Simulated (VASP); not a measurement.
Given:

```
CELL_PARAMETERS angstrom
     10.93707     0.00000     0.00000
      0.00000    10.93707     0.00000
      0.00000     0.00000    10.93707
ATOMIC_POSITIONS crystal
  Si 0.50000 0.00000 0.00000
  Si 0.62500 0.12500 0.12500
  Si 0.75000 0.25000 0.00000
  Si 0.87500 0.37500 0.12500
  Si 0.75000 0.00000 0.25000
  Si 0.87500 0.12500 0.37500
  Si 0.00000 0.00000 0.00000
  Si 0.12500 0.12500 0.12500
  Si 0.25000 0.25000 0.00000
  Si 0.37500 0.37500 0.12500
  Si 0.50000 0.50000 0.00000
  Si 0.62500 0.62500 0.12500
  Si 0.75000 0.75000 0.00000
  Si 0.87500 0.87500 0.12500
  Si 0.25000 0.00000 0.25000
  Si 0.37500 0.12500 0.37500
  Si 0.50000 0.25000 0.25000
  Si 0.62543 0.37930 0.37866
  Si 0.75000 0.50000 0.25000
  Si 0.87500 0.62500 0.37500
  Si 0.50000 0.00000 0.50000
  Si 0.62500 0.12500 0.62500
  Si 0.75000 0.25000 0.50000
  Si 0.87500 0.37500 0.62500
  Si 0.75000 0.00000 0.75000
  Si 0.87500 0.12500 0.87500
  Si 0.00000 0.50000 0.00000
  Si 0.12500 0.62500 0.12500
  Si 0.25000 0.75000 0.00000
  Si 0.37500 0.87500 0.12500
  Si 0.00000 0.25000 0.25000
  Si 0.12500 0.37500 0.37500
  Si 0.25000 0.50000 0.25000
  Si 0.37597 0.62676 0.37537
  Si 0.50000 0.75000 0.25000
  Si 0.62500 0.87500 0.37500
  Si 0.00000 0.00000 0.50000
  Si 0.12500 0.12500 0.62500
  Si 0.25000 0.25000 0.50000
  Si 0.37612 0.37931 0.62652
  Si 0.62281 0.62123 0.62660
  Si 0.75000 0.75000 0.50000
  Si 0.87500 0.87500 0.62500
  Si 0.25000 0.00000 0.75000
  Si 0.37500 0.12500 0.87500
  Si 0.50000 0.25000 0.75000
  Si 0.62500 0.37500 0.87500
  Si 0.75000 0.50000 0.75000
  Si 0.87500 0.62500 0.87500
  Si 0.00000 0.75000 0.25000
  Si 0.12500 0.87500 0.37500
  Si 0.00000 0.50000 0.50000
  Si 0.12500 0.62500 0.62500
  Si 0.25000 0.75000 0.50000
  Si 0.37500 0.87500 0.62500
  Si 0.00000 0.25000 0.75000
  Si 0.12500 0.37500 0.87500
  Si 0.25000 0.50000 0.75000
  Si 0.37500 0.62500 0.87500
  Si 0.50000 0.75000 0.75000
  Si 0.62500 0.87500 0.87500
  Si 0.00000 0.75000 0.75000
  Si 0.12500 0.87500 0.87500
  Sn 0.49951 0.49746 0.50355
```
Cell charge -1.

Level of theory: PBE GGA, VASP's PBE PAW potentials (set 64) (plane waves; VASP). Numerical set-up: PREC = Normal, LREAL = Auto, ISYM = 0, NELECT = 257.0, EDIFF = 1E-5, 400 eV cut-off, 1×1×1 Γ-centred mesh, Gaussian smearing of 0.050 eV, potentials Si Sn. Starting moments (MAGMOM): 64*0.0156. The cell's moment is fixed (NUPDOWN = 1).

The cell is charged, with a uniform compensating background. The supercell is sampled at Γ alone, which is coarse: total energies, pressure and levels can be off, energies of defects by several tenths of an eV.

The ions are relaxed. What does this cell relax into?

```
CELL_PARAMETERS angstrom
     10.93707     0.00000     0.00000
      0.00000    10.93707     0.00000
      0.00000     0.00000    10.93707
ATOMIC_POSITIONS crystal
  Si 0.49999 0.00017 0.00030
  Si 0.62548 0.12429 0.12452
  Si 0.75009 0.24983 0.00011
  Si 0.87569 0.37450 0.12444
  Si 0.75010 0.99995 0.25006
  Si 0.87589 0.12428 0.37451
  Si 0.99999 0.00000 0.99998
  Si 0.12571 0.12568 0.12570
  Si 0.25004 0.25000 0.00022
  Si 0.37463 0.37456 0.12564
  Si 0.49996 0.49995 0.00015
  Si 0.62551 0.62551 0.12535
  Si 0.75007 0.75008 0.00004
  Si 0.87432 0.87432 0.12572
  Si 0.25006 0.00032 0.25008
  Si 0.37469 0.12572 0.37468
  Si 0.50044 0.24783 0.24776
  Si 0.63505 0.36560 0.36560
  Si 0.75263 0.50007 0.24757
  Si 0.87467 0.62563 0.37467
  Si 0.49998 0.00004 0.49999
  Si 0.62541 0.12551 0.62544
  Si 0.75268 0.24748 0.49992
  Si 0.87475 0.37449 0.62558
  Si 0.74997 0.00015 0.75002
  Si 0.87432 0.12568 0.87431
  Si 0.99988 0.49998 0.00038
  Si 0.12421 0.62548 0.12439
  Si 0.24988 0.75017 0.00014
  Si 0.37449 0.87594 0.12437
  Si 0.00020 0.25003 0.25000
  Si 0.12556 0.37464 0.37460
  Si 0.24764 0.50035 0.24760
  Si 0.36527 0.63519 0.36524
  Si 0.49997 0.75271 0.24745
  Si 0.62556 0.87459 0.37472
  Si 0.99977 0.99989 0.50001
  Si 0.12412 0.12403 0.62547
  Si 0.24735 0.24747 0.50037
  Si 0.36442 0.36502 0.63580
  Si 0.63487 0.63474 0.63559
  Si 0.75233 0.75230 0.50043
  Si 0.87559 0.87572 0.62551
  Si 0.24998 0.99998 0.75008
  Si 0.37453 0.12417 0.87599
  Si 0.49985 0.24740 0.75279
  Si 0.62551 0.37442 0.87485
  Si 0.75283 0.49997 0.75294
  Si 0.87599 0.62552 0.87596
  Si 0.00002 0.75017 0.25001
  Si 0.12420 0.87605 0.37451
  Si 0.00000 0.50000 0.49998
  Si 0.12528 0.62560 0.62545
  Si 0.24741 0.75273 0.49985
  Si 0.37457 0.87466 0.62554
  Si 0.00004 0.24993 0.75012
  Si 0.12404 0.37451 0.87622
  Si 0.24697 0.50020 0.75310
  Si 0.37450 0.62562 0.87491
  Si 0.50013 0.75279 0.75288
  Si 0.62551 0.87606 0.87602
  Si 0.00000 0.75014 0.75002
  Si 0.12571 0.87433 0.87430
  Sn 0.49956 0.49993 0.50075
```
Cell charge -1. The cell ends with 1.00 μB, on the first 30 sites 0.01 0.00 0.00 0.00 0.00 0.00 0.01 0.00 0.00 0.00 0.01 0.00 0.00 0.00 0.00 0.00 0.00 0.00 0.00 0.00 0.01 0.00 0.00 0.00 0.00 0.00 0.01 0.00 0.00 0.00 μB.

How much energy does the relaxation gain?

The energy (σ→0) changes by -20.7 meV/atom, in 10 ionic steps.

The cell is a supercell with a defect, built from Si (diamond): Sn_Si, charge -1.
